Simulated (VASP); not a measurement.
# PmTe2 (P-3m1) in VASP: single point with PBEsol

Aim: the single point of PmTe2 with PBEsol.

All numbers are computed with VASP 6.6.1; they aren't measurements. Logs are shortened: lines on timing, memory, paths and dates and some standing lists are left out, and cuts for length are marked.

## 1. The structure

Symmetry: P-3m1, No. 164, trigonal system. The conventional cell has a = 4.350 Å, b = 4.350 Å, c = 6.374 Å, α = 90.00°, β = 90.00°, γ = 120.00°. Pm (site symmetry -3m) has 6 Te at 3.07 Å as nearest neighbours. Te (site symmetry 3m) is surrounded by 3 Pm at 3.07 Å.

The cell comes from a database or a generator and needn't be the stable form of this composition.

## 2. Single point, PBEsol, collinear spin, typed start

Input file INCAR:

```
SYSTEM = PmTe2
PREC = Accurate
ENCUT = 520
EDIFF = 1E-6
ISMEAR = 0
SIGMA = 0.05
LREAL = .False.
LASPH = .True.
NELM = 150
ALGO = Fast
ISIF = 2
LWAVE = .False.
LCHARG = .False.
ISPIN = 2
MAGMOM = 4 0 0
LORBIT = 11
LMAXMIX = 6
GGA = PS
NBANDS = 24
```

Input file KPOINTS:

```
Automatic mesh
0
Gamma
  8 8 4
  0 0 0
```

Input file POSCAR:

```
PmTe2
1.0
    4.3498632221      0.0000000000      0.0000000000
   -2.1749316110      3.7670920533      0.0000000000
    0.0000000000      0.0000000000      6.3735834827
Pm Te
1 2
Direct
    0.0000000000      0.0000000000      0.0000000000
    0.3333333333      0.6666666667      0.2779786151
    0.6666666667      0.3333333333      0.7220213849
```

Potentials or basis: VASP PAW PBE potentials, release 64 (Pm, Te).

Started as:

```console
$ cat potpaw_PBE.64/Pm/POTCAR potpaw_PBE.64/Te/POTCAR > POTCAR
$ mpirun -np 1 vasp_std > vasp.out
```

OUTCAR:

```text
SYSTEM = PmTe2
   PREC = Accurate
   ENCUT = 520
   EDIFF = 1E-6
   ISMEAR = 0
   LREAL = .False.
   LASPH = .True.
   NELM = 150
   ISIF = 2
   ISPIN = 2
   LORBIT = 11
   GGA = PS

 ion  position               nearest neighbor table
   1  0.000  0.000  0.000-   2 3.07   3 3.07   2 3.07   3 3.07   3 3.07   2 3.07
   2  0.333  0.667  0.278-   1 3.07   1 3.07   1 3.07
   3  0.667  0.333  0.722-   1 3.07   1 3.07   1 3.07

  LATTYP: Found a hexagonal cell.
 ALAT       =     4.3498632221
 C/A-ratio  =     1.4652376770

  Lattice vectors:

 A1 = (   4.3498632221,   0.0000000000,   0.0000000000)
 A2 = (  -2.1749316110,   3.7670920533,   0.0000000000)
 A3 = (   0.0000000000,   0.0000000000,   6.3735834827)

Analysis of symmetry for initial positions (statically):
=====================================================================
 Subroutine PRICEL returns:
 Original cell was already a primitive cell.

 Routine SETGRP: Setting up the symmetry group for a
 hexagonal supercell.

 Subroutine GETGRP returns: Found 12 space group operations
 (whereof 12 operations were pure point group operations)
 out of a pool of 24 trial point group operations.

The static configuration has the point symmetry D_3d.

Analysis of symmetry for dynamics (positions and initial velocities):
=====================================================================
 Subroutine PRICEL returns:
 Original cell was already a primitive cell.

 Routine SETGRP: Setting up the symmetry group for a
 hexagonal supercell.

 Subroutine GETGRP returns: Found 12 space group operations
 (whereof 12 operations were pure point group operations)
 out of a pool of 24 trial point group operations.

The dynamic configuration has the point symmetry D_3d.

Analysis of structural, dynamic, and magnetic symmetry:
=====================================================================
 Subroutine PRICEL returns:
 Original cell was already a primitive cell.

 Routine SETGRP: Setting up the symmetry group for a
 hexagonal supercell.

 Subroutine GETGRP returns: Found 12 space group operations
 (whereof 12 operations were pure point group operations)
 out of a pool of 24 trial point group operations.

The overall configuration has the point symmetry D_3d.

 Subroutine INISYM returns: Found 12 space group operations
 (whereof 12 operations are pure point group operations),
 and found     1 'primitive' translations

----------------------------------------------------------------------------------------

                                     Primitive cell

  volume of cell :     104.4397

  direct lattice vectors                    reciprocal lattice vectors
     4.349863222  0.000000000  0.000000000     0.229892286  0.132728373  0.000000000
    -2.174931611  3.767092053  0.000000000     0.000000000  0.265456746  0.000000000
     0.000000000  0.000000000  6.373583483     0.000000000  0.000000000  0.156897608

  length of vectors
     4.349863222  4.349863222  6.373583483     0.265456746  0.265456746  0.156897608

  position of ions in fractional coordinates (direct lattice)
     0.000000000  0.000000000  0.000000000
     0.333333333  0.666666667  0.277978615
     0.666666667  0.333333333  0.722021385

  ion indices of the primitive-cell ions
   primitive index   ion index
                 1           1
                 2           2
                 3           3

----------------------------------------------------------------------------------------

 KPOINTS: Automatic mesh

Automatic generation of k-mesh.
 Grid dimensions read from file:
 generate k-points for:    8    8    4

 Generating k-lattice:

  Cartesian coordinates                     Fractional coordinates (reciprocal lattice)
     0.028736536  0.016591047  0.000000000     0.125000000 -0.000000000  0.000000000
     0.000000000  0.033182093  0.000000000     0.000000000  0.125000000  0.000000000
     0.000000000  0.000000000  0.039224402     0.000000000  0.000000000  0.250000000

  Length of vectors
     0.033182093  0.033182093  0.039224402

  Shift w.r.t. Gamma in fractional coordinates (k-lattice)
     0.000000000  0.000000000  0.000000000

 Subroutine IBZKPT returns following result:
 ===========================================

 Found     35 irreducible k-points:

 Following reciprocal coordinates:
            Coordinates               Weight
  0.000000  0.000000  0.000000      1.000000
  0.125000 -0.000000  0.000000      6.000000
  0.250000 -0.000000  0.000000      6.000000
  0.375000  0.000000  0.000000      6.000000
  0.500000 -0.000000  0.000000      3.000000
  0.125000  0.125000  0.000000      6.000000
[... 16 lines left out ...]
 -0.125000  0.500000  0.250000     12.000000
  0.250000  0.250000  0.250000     12.000000
 [... further k-points ...]
   k-points           NKPTS =     35   k-points in BZ     NKDIM =     35   number of bands    NBANDS=     24
   number of dos      NEDOS =    301   number of ions     NIONS =      3
   total plane-waves  NPLWV =  49152
   dimension x,y,z NGX =    32 NGY =   32 NGZ =   48
   dimension x,y,z NGXF=    64 NGYF=   64 NGZF=   96
   ions per type =               1   2
   NGX,Y,Z   is equivalent  to a cutoff of  12.23, 12.23, 12.52 a.u.
   NGXF,Y,Z  is equivalent  to a cutoff of  24.46, 24.46, 25.04 a.u.
 SYSTEM =  PmTe2
   PREC   = accura    normal or accurate (medium, high low for compatibility)
   ISTART =      0    job   : 0-new  1-cont  2-samecut
   ICHARG =      2    charge: 1-file 2-atom 10-const
   ISPIN  =      2    spin polarized calculation?
   LNONCOLLINEAR =      F non collinear calculations
   LSORBIT =      F    spin-orbit coupling
   LASPH  =      T    aspherical Exc in radial PAW
   ENCUT  =  520.0 eV  38.22 Ry    6.18 a.u.   8.09  8.09 11.85*2*pi/ulx,y,z
   NELM   =    150;   NELMIN=  2; NELMDL= -5     # of ELM steps
   EDIFF  = 0.1E-05   stopping-criterion for ELM
   LREAL  =      F    real-space projection
   EDIFFG = 0.1E-04   stopping-criterion for IOM
   NSW    =      0    number of steps for IOM
   IBRION =     -1    ionic relax: 0-MD 1-quasi-New 2-CG
   NFREE  =      0    steps in history (QN), initial steepest desc. (CG)
   ISIF   =      2    stress and relaxation
   ISYM   =      2    0-nonsym 1-usesym 2-fastsym
   POTIM  = 0.5000    time-step for ionic-motion
   TEBEG  =    0.0;   TEEND  =   0.0 temperature during run
   PSTRESS=    0.0 pullay stress
   NELECT =      27.0000    total number of electrons
   NUPDOWN=      -1.0000    fix difference up-down
   EMIN   =  10.00;   EMAX   =-10.00  energy-range for DOS
   EFERMI =   0.00;   METHOD = LEGACY
   ISMEAR =     0;   SIGMA  =   0.05  broadening in eV -4-tet -1-fermi 0-gaus
   EFERMI_NEDOS =   21; number of points for ismear=-14 and -15
   IALGO  =     68    algorithm
   IMIX   =      4    mixing-type and parameters
     AMIX     =   0.40;   BMIX     =  1.00
     AMIX_MAG =   1.60;   BMIX_MAG =  1.00
  volume/ion in A,a.u.               =      34.81       234.93
  Fermi-wavevector in a.u.,A,eV,Ry     =   1.042896  1.970787 14.798127  1.087632
  Thomas-Fermi vector in A             =   2.177581
   LORBIT       =     11    0 simple, 1 ext, 2 COOP (PROOUT), +10 PAW based schemes
   GGA     = PS    functional components
   LHFCALC =     F    Hartree Fock is set to
   AEXX    =    0.0000 exact exchange contribution
   IVDW    =     0    specifies the selected vdW correction
   LEPSILON=     F    determine dielectric tensor
   LRPA    =     F    only Hartree local field effects (RPA)
 spin polarized calculation
 RMM-DIIS sequential band-by-band and
 Gauss-broadening in eV      SIGMA  =   0.05
  energy-cutoff  :      520.00
  volume of cell :      104.44
 maximum number of plane-waves:      2832
   NGX = 17   NGY = 17   NGZ = 23

 number of electron      27.0000002 magnetization       3.9051353

 Free energy of the ion-electron system (eV)
  ---------------------------------------------------
  ext. energy  EPLUGINS =         0.00000000
  ---------------------------------------------------
  free energy    TOTEN  =       -17.60494710 eV

  energy without entropy =      -17.59266011  energy(sigma->0) =      -17.59880361

 E-fermi :   4.3885     XC(G=0):  -9.2862

 val. band max:        4.3860976518   @ k =   0.5000  -0.0000   0.5000
 cond. band min:       4.3891140856   @ k =   0.2500   0.2500   0.5000
 fundamental gap:      0.0030164338
 Fermi energy:         4.3884856672

 spin component 1

 k-point     1 :       0.0000    0.0000    0.0000
  band No.  band energies     occupation
      1     -33.7914      1.00000
      2     -14.2329      1.00000
      3     -14.0573      1.00000
      4     -14.0573      1.00000
      5      -6.2823      1.00000
      6      -4.7996      1.00000
[... 16 lines left out ...]
     23       9.1095      0.00000
     24       9.2146      0.00000
[... 598 lines left out ...]
      2     -14.2459      1.00000
      3     -14.1665      1.00000
      4     -14.1454      1.00000
      5      -5.3670      1.00000
      6      -5.0840      1.00000
[... 16 lines left out ...]
     23       9.7166      0.00000
     24      10.4108      0.00000

 [... further k-points ...]

 spin component 2

 k-point     1 :       0.0000    0.0000    0.0000
  band No.  band energies     occupation
      1     -31.8603      1.00000
      2     -12.8891      1.00000
      3     -12.6667      1.00000
      4     -12.6667      1.00000
      5      -6.3699      1.00000
      6      -4.8445      1.00000
[... 16 lines left out ...]
     23       9.2704      0.00000
     24       9.3060      0.00000
[... 598 lines left out ...]
      2     -12.9122      1.00000
      3     -12.8006      1.00000
      4     -12.7721      1.00000
      5      -5.4435      1.00000
      6      -5.1514      1.00000
[... 16 lines left out ...]
     23      10.1549      0.00000
     24      10.7854      0.00000

 [... further k-points ...]

------------------------ aborting loop because EDIFF is reached ----------------------------------------

  FORCE on cell =-STRESS in cart. coord.  units (eV):
  Direction    XX          YY          ZZ          XY          YZ          ZX
  --------------------------------------------------------------------------------------
  -------------------------------------------------------------------------------------
  Total       -0.0841057     -0.0841057     -0.5776073     -0.0000000      0.0000000      0.0000000
  in kB       -1.2902392     -1.2902392     -8.8608983     -0.0000000      0.0000000      0.0000000
  external PRESSURE =      -3.8137923 kB  Pullay stress =       0.0000000 kB

 VOLUME and BASIS-vectors are now :
 -----------------------------------------------------------------------------
  energy-cutoff  :      520.00
  volume of cell :      104.44
      direct lattice vectors                 reciprocal lattice vectors
     4.349863222  0.000000000  0.000000000     0.229892286  0.132728373  0.000000000
    -2.174931611  3.767092053  0.000000000     0.000000000  0.265456746  0.000000000
     0.000000000  0.000000000  6.373583483     0.000000000  0.000000000  0.156897608

 POSITION                                       TOTAL-FORCE (eV/Angst)
 -----------------------------------------------------------------------------------
      0.00000      0.00000      0.00000        -0.000000      0.000000     -0.000000
     -0.00000      2.51139      1.77172        -0.000000      0.000000     -0.046013
      2.17493      1.25570      4.60186         0.000000      0.000000      0.046013
 -----------------------------------------------------------------------------------
    total drift:                               -0.000000     -0.000000     -0.000000

  FREE ENERGIE OF THE ION-ELECTRON SYSTEM (eV)
  ---------------------------------------------------
  free  energy   TOTEN  =       -17.6049471004 eV

  energy  without entropy=      -17.5926601142  energy(sigma->0) =      -17.59880361

 total charge

# of ion       s       p       d       f       tot
--------------------------------------------------
    1        2.007   5.562   0.513   4.233  12.315
    2        1.381   1.998   0.018   0.000   3.397
    3        1.381   1.998   0.018   0.000   3.397
--------------------------------------------------
tot          4.769   9.558   0.549   4.233  19.109

 magnetization (x)

# of ion       s       p       d       f       tot
--------------------------------------------------
    1       -0.011  -0.002   0.037   4.124   4.148
    2       -0.005  -0.108   0.001   0.000  -0.112
    3       -0.005  -0.108   0.001   0.000  -0.112
--------------------------------------------------
tot         -0.021  -0.217   0.039   4.124   3.925
```

Run time: 9.3 min. Hardware: 1 thread of Intel Xeon Platinum 8259CL at 2.50GHz (Skylake/Cascade Lake), shared host; peak memory 0.37 GiB.

What came out:

```yaml
Free_energy: -17.6049 eV
Pressure: -0.4 GPa
Largest_force: 0.046 eV/Å
Band_gap_on_the_k_mesh: none (metal or under the smearing width)
Net_moment: 3.91 μB per cell
Site_moments: Pm +4.15; Te -0.11 μB
Valence_electrons_inside_the_program's_atomic_spheres: Pm 12.31; Te 3.40
```

Forces in eV/Å, atoms in the order of the input:
```
Pm   0.000  0.000  0.000
Te   0.000  0.000 -0.046
Te   0.000  0.000  0.046
```

Stress tensor (GPa, compression positive):
```
-0.13  0.00  0.00
 0.00 -0.13  0.00
 0.00  0.00 -0.89
```

Caveat: the magnetic or orbital state may not be the lowest; the PAW data sets were made with another functional, which shifts forces and pressure a little; spin-orbit coupling is left out, which moves the levels of the heavy elements; without U or exact exchange the f levels are misplaced, which can close gaps and shift moments and volumes. The state reached can hang on the start; a lower one may exist.
